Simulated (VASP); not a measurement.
All values below come from PBEsol GGA, VASP's PBE PAW potentials (set 64) (plane waves; VASP 6.6.1).

VASP input:

INCAR:
```
ALGO = Normal
EDIFF = 1E-7
ENCUT = 520
GGA = PS
ICHARG = 11
ISMEAR = 0
LASPH = .TRUE.
LCHARG = .FALSE.
LMAXMIX = 4
LORBIT = 11
LREAL = .FALSE.
LWAVE = .FALSE.
NELM = 100
PREC = Accurate
SIGMA = 0.05
SYSTEM = NbSc3N4
```

File KPOINTS:
```
k-points along high-symmetry lines
12
Line-mode
Reciprocal
  0.000000   0.000000   0.000000 ! GAMMA
  0.000000   0.000000  -0.500000 ! T

  0.000000   0.000000  -0.500000 ! T
 -0.328125   0.328125  -0.500000 ! H_2

 -0.343750   0.328125  -0.187500 ! H_0
  0.000000   0.500000   0.500000 ! L

  0.000000   0.500000   0.500000 ! L
  0.000000   0.000000   0.000000 ! GAMMA

  0.000000   0.000000   0.000000 ! GAMMA
 -0.335938   0.335938   0.000000 ! S_0

 -0.335938   0.328125  -0.343750 ! S_2
 -0.500000   0.000000  -1.000000 ! F

 -0.500000   0.000000  -1.000000 ! F
  0.000000   0.000000   0.000000 ! GAMMA
```

POSCAR:
```
NbSc3N4
1
   -0.0000000000     2.2135694581     2.2135694581
    2.2135694581    -0.0000000000     2.2135694581
    8.8852593558     8.8852593558    -0.0309815233
Sc N Nb
3 4 1
Direct
  0.0009596285   0.0009596285   0.9992802787
  0.0000000000   0.0000000000   0.2500000000
  0.9990403715   0.9990403715   0.5007197213
  0.5018444641   0.5018444641   0.1236166520
  0.4981555359   0.4981555359   0.3763833480
  0.4954868346   0.4954868346   0.6283848740
  0.5045131654   0.5045131654   0.8716151260
  0.0000000000   0.0000000000   0.7500000000
```

POTCAR, in this order: Sc_sv N Nb_sv (PBE.64 set). Program: vasp_std. Read from the step before: CHGCAR.

The run wrote:

OSZICAR:
```
       N       E                     dE             d eps       ncg     rms          rms(c)
DAV:   1     0.110982851433E+04    0.11098E+04   -0.31361E+04  6560   0.195E+03
DAV:   2     0.879584377128E+02   -0.10219E+04   -0.10080E+04  7416   0.715E+02
DAV:   3    -0.574559759419E+02   -0.14541E+03   -0.13916E+03 10245   0.272E+02
DAV:   4    -0.754385863136E+02   -0.17983E+02   -0.17312E+02 11760   0.843E+01
DAV:   5    -0.771144893381E+02   -0.16759E+01   -0.16116E+01 12168   0.225E+01
DAV:   6    -0.772796215547E+02   -0.16513E+00   -0.15903E+00 11562   0.575E+00
DAV:   7    -0.772962727878E+02   -0.16651E-01   -0.16422E-01 11832   0.144E+00
DAV:   8    -0.772982114911E+02   -0.19387E-02   -0.19341E-02 11562   0.399E-01
DAV:   9    -0.772984687677E+02   -0.25728E-03   -0.25711E-03 12056   0.108E-01
DAV:  10    -0.772985049534E+02   -0.36186E-04   -0.36178E-04 11035   0.347E-02
DAV:  11    -0.772985104316E+02   -0.54782E-05   -0.54773E-05  8888   0.105E-02
DAV:  12    -0.772985112495E+02   -0.81790E-06   -0.81730E-06  5746   0.429E-03
DAV:  13    -0.772985113764E+02   -0.12684E-06   -0.12680E-06  5320   0.192E-03
DAV:  14    -0.772985113959E+02   -0.19507E-07   -0.19971E-07  5128   0.120E-03
   1 F= -.77298511E+02 E0= -.77295272E+02  d E =-.647814E-02
```

OUTCAR:
```
 val. band max:        8.2127905565   @ k =  -0.1193   0.1193  -0.5000

 cond. band min:       8.2258447649   @ k =  -0.1222   0.1222   0.0000



 k-point     1 :       0.0000    0.0000    0.0000
  band No.  band energies     occupation
      1     -47.4986      2.00000
      2     -40.4325      2.00000
      3     -40.4263      2.00000
      4     -40.1925      2.00000
      5     -23.7007      2.00000
      6     -23.3315      2.00000
      7     -23.3315      2.00000
      8     -19.5190      2.00000
      9     -19.3754      2.00000
     10     -18.9415      2.00000
     11     -18.9415      2.00000
     12     -18.9400      2.00000
     13     -18.9400      2.00000
     14     -18.9112      2.00000
     15     -18.7123      2.00000
     16     -18.7123      2.00000
     17      -7.7033      2.00000
     18      -6.3750      2.00000
     19      -6.0023      2.00000
     20      -4.8431      2.00000
     21       1.1902      2.00000
     22       2.9977      2.00000
     23       2.9977      2.00000
     24       3.7885      2.00000
     25       3.8598      2.00000
     26       5.1011      2.00000
     27       5.1011      2.00000
     28       5.3397      2.00000
     29       5.3397      2.00000
     30       6.9102      2.00000
     31       7.0575      2.00000
     32       7.0575      2.00000
     33       8.1348      1.98428
     34       8.1348      1.98428
     35       8.6393      0.00000
     36      10.3440      0.00000
     37      10.3630      0.00000
     38      10.3854      0.00000
     39      10.4475      0.00000

 k-point     2 :       0.0000    0.0000   -0.0455
  band No.  band energies     occupation
      1     -47.4986      2.00000
      2     -40.4325      2.00000
      3     -40.4263      2.00000
      4     -40.1925      2.00000
      5     -23.7007      2.00000
      6     -23.3315      2.00000
      7     -23.3315      2.00000
      8     -19.5196      2.00000
      9     -19.3745      2.00000
     10     -18.9416      2.00000
...
```

The density is held fixed in this step, so its total energy and stress have no physical meaning. The result is a metal: the printed band maximum and minimum are only the sampled levels nearest the Fermi level on either side, not the edges of a gap.

The structure was generated: NbSc3N4 was put into an ordered model structure (R-3m), which need not be its known phase. It was relaxed first.
